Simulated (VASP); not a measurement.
BN (zinc blende): the PBEsol mean ε∞ (DFPT) against the volume, with the cell scaled uniformly; PBEsol's own equilibrium is at 5.869 Å³/atom. VASP (PAW), 520 eV cut-off, 15×15×15 Γ-centred mesh, Gaussian smearing of 0.010 eV, potentials B N.  Fit the value as a straight line in ln V.

```
V (Å³/atom)  PBEsol mean ε∞ (DFPT)
-----------  ---------------------
5.165                         4.53
5.341                         4.55
5.517                         4.58
5.693                         4.60
5.869                         4.63
6.045                         4.66
```

Question: Fit the rows as the text says and predict the value at 6.221.

Answer: The slope against ln V is 0.83. The line misses the rows by up to 0.01 and gives 4.68 at 6.221. The run gave 4.70, +0.02 from the line.

Left out are failed runs and those whose mesh is unfit for this quantity.

The compound is BN in the zinc blende structure.
